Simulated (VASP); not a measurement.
Method: PBE GGA, VASP's PBE PAW potentials (set 64) (plane waves; VASP).

VASP ran on this input.

**INCAR**
```
SYSTEM = Au
PREC = Accurate
ENCUT = 400
EDIFF = 1E-6
NELM = 100
ALGO = Normal
LREAL = .FALSE.
LASPH = .TRUE.
ISMEAR = 1
SIGMA = 0.1
GGA = PE
LMAXMIX = 6
LWAVE = .FALSE.
LCHARG = .FALSE.
ISIF = 2
```

File POSCAR:
```
Au
1
    0.0000000000     2.0117210000     2.0214100000
    2.0709820000     0.0000000000     2.0214100000
    2.0709820000     2.0117210000     0.0000000000
Au
1
Direct
  0.0000000000   0.0000000000   0.0000000000
```

File KPOINTS:
```
Automatic mesh
0
Gamma
14 14 14
0 0 0
```

POTCAR, in this order: Au (PBE.64 set). Program: vasp_std.

The resulting files:

File OSZICAR:
```
       N       E                     dE             d eps       ncg     rms          rms(c)
DAV:   1     0.306548436705E+02    0.30655E+02   -0.50232E+03  9392   0.867E+02
DAV:   2    -0.321107008016E+01   -0.33866E+02   -0.31475E+02  8022   0.169E+02
DAV:   3    -0.344872180280E+01   -0.23765E+00   -0.23744E+00  8908   0.146E+01
DAV:   4    -0.344933170426E+01   -0.60990E-03   -0.60989E-03  8563   0.780E-01
DAV:   5    -0.344933543162E+01   -0.37274E-05   -0.37292E-05  8450   0.581E-02    0.977E+00
DAV:   6    -0.320565243919E+01    0.24368E+00   -0.76069E-01  7842   0.861E+00    0.615E+00
DAV:   7    -0.318511410316E+01    0.20538E-01   -0.85259E-02  8247   0.286E+00    0.277E+00
DAV:   8    -0.318281303060E+01    0.23011E-02   -0.21720E-03  8113   0.477E-01    0.240E-01
DAV:   9    -0.318280505987E+01    0.79707E-05   -0.64234E-06  8523   0.286E-02    0.170E-02
DAV:  10    -0.318281058929E+01   -0.55294E-05   -0.22856E-06  8481   0.189E-02    0.178E-03
DAV:  11    -0.318281061892E+01   -0.29623E-07   -0.33860E-08  3987   0.178E-03
   1 F= -.31828106E+01 E0= -.31828268E+01  d E =0.486898E-04
```

**OUTCAR**
```
------------------------ aborting loop because EDIFF is reached ----------------------------------------
  FORCE on cell =-STRESS in cart. coord.  units (eV):
  Direction    XX          YY          ZZ          XY          YZ          ZX
  --------------------------------------------------------------------------------------
  Total        1.0620365      1.1568788      1.1426900      0.0000000     -0.0000000      0.0000000
  in kB      101.0232980    110.0449147    108.6952427      0.0000000     -0.0000000      0.0000000
  external PRESSURE =     106.5878185 kB  Pullay stress =       0.0000000 kB
  volume of cell :       16.84
      direct lattice vectors                 reciprocal lattice vectors
     0.000000000  2.011721000  2.021410000    -0.241431360  0.248543411  0.247352096
     2.070982000  0.000000000  2.021410000     0.241431360 -0.248543411  0.247352096
     2.070982000  2.011721000  0.000000000     0.241431360  0.248543411 -0.247352096
 POSITION                                       TOTAL-FORCE (eV/Angst)
 -----------------------------------------------------------------------------------
      0.00000      0.00000      0.00000        -0.000000      0.000000      0.000000
 -----------------------------------------------------------------------------------
    total drift:                                0.000000     -0.000000      0.000000
  FREE ENERGIE OF THE ION-ELECTRON SYSTEM (eV)
  ---------------------------------------------------
  free  energy   TOTEN  =        -3.1828106189 eV

  energy  without entropy=       -3.1828593087  energy(sigma->0) =       -3.18282685
```
(Selected blocks of OUTCAR.)

The compound is Au in the fcc structure. The cell was not relaxed at this level, and the lattice is compressed and strained from cubic to face-centred orthorhombic.
